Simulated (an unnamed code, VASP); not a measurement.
## Two plane-wave programs on Na2ClF

File INCAR:

```
SYSTEM = Na2ClF
PREC = Accurate
ENCUT = 520
EDIFF = 1E-6
ISMEAR = -1
SIGMA = 0.02
LREAL = .False.
LASPH = .True.
NELM = 100
ALGO = Normal
ISIF = 2
LWAVE = .False.
LCHARG = .True.
GGA = PE
LELF = .True.
LVHAR = .True.
NBANDS = 22
```

The input KPOINTS:

```
Automatic mesh
0
Gamma
  8 8 8
  0 0 0
```

POSCAR

```
Na2ClF
1.0
    1.8265247351      1.0728324853      5.9206591831
   -1.7948490975      1.0179686718      5.9206591831
   -0.0316756375     -2.0908011571      5.9206591831
F Cl Na
1 1 2
Direct
    1.0000000000      0.0000000000      0.0000000000
    0.5000000000      0.5000000000      0.5000000000
    0.2564080703      0.2700104969      0.2637695843
    0.7435919297      0.7299895031      0.7362304157
```

Input for the unnamed code:

```yaml
crystal:
  lattice:
    - [1.8265247351, 1.0728324853, 5.9206591831]
    - [-1.7948490975, 1.0179686718, 5.9206591831]
    - [-0.0316756375, -2.0908011571, 5.9206591831]
  atoms:
    - { symbol: F, position: [1.0, 0.0, 0.0] }
    - { symbol: Cl, position: [0.5, 0.5, 0.5] }
    - { symbol: Na, position: [0.2564080703, 0.2700104969, 0.2637695843] }
    - { symbol: Na, position: [0.7435919297, 0.7299895031, 0.7362304157] }
kpoints:
  mp_grid: { grid: [8, 8, 8] }
  band_path:
    path:
      - [0.0, 0.0, 0.0]
      - [0.5, 0.5, 0.5]
      - [0.8125490962, 0.1874509038, 0.5]
      - [0.5, -0.1874509038, 0.1874509038]
      - [0.5, 0.0, 0.0]
      - [0.3437254519, -0.3437254519, 0.0]
      - [0.6562745481, 0.0, 0.3437254519]
      - [0.5, 0.0, 0.5]
    npoints: 1
hamiltonian:
  xc: pbe
scf:
  occupations: { method: fermi_dirac, width: 0.02 }
  n_extra_bands: 5
output:
  forces: true
  stress: true
  eigenvalues: true
```

Change from the starting cell: shear_xy strain +3.0%.

Alike in both runs: task single point; functional PBE; k mesh 8 × 8 × 8; occupations fermi-dirac, width 0.02 eV; no spin polarisation.

|  | VASP | unnamed code |
| --- | --- | --- |
| version | VASP 6.6.1 | unnamed code |
| potentials or method | VASP PAW PBE potentials, release 64 (F, Cl, Na_pv) | plane waves, PAW |
| plane-wave cutoff (eV) | 520 | 420 |
| valence electrons in the cell | 28 | 32 |

VASP gave:

* gap on the k mesh at the Fermi level (eV): 4.28
* pressure (GPa): 1.9
* largest component of the traceless stress (GPa): 0.54
* rms of the force components (eV/Å): 0.014

Question: Which values does the unnamed code return?

Answer: gap on the k mesh at the Fermi level (eV): 4.28; pressure (GPa): 2.0; largest component of the traceless stress (GPa): 0.53; rms of the force components (eV/Å): 0.013.

Atom by atom the forces differ by 0.001 eV/Å (rms over components). The two sets of potentials don't hold the same shells in valence.

A k mesh can miss the band edges.

Run times:

|  | unnamed code | VASP |
| --- | --- | --- |
| wall time | 9.1 s | not given |
| run on | 4 threads | 1 core |
| processor | Arm Neoverse N1 | Intel Xeon Platinum 8488C (Sapphire Rapids) |
| launch command | `dft run input.yaml --threads 4 --pin off --max-ram 3686MiB --backend cpu --events-out ev --progress --plain --runs-dir out` | `mpirun -np 1 vasp_std > vasp.out` |

Each run was timed once on a shared host, so it is rough. A time includes anything else that the run computed. The unnamed code was a development build. These times show the scale of the cost.
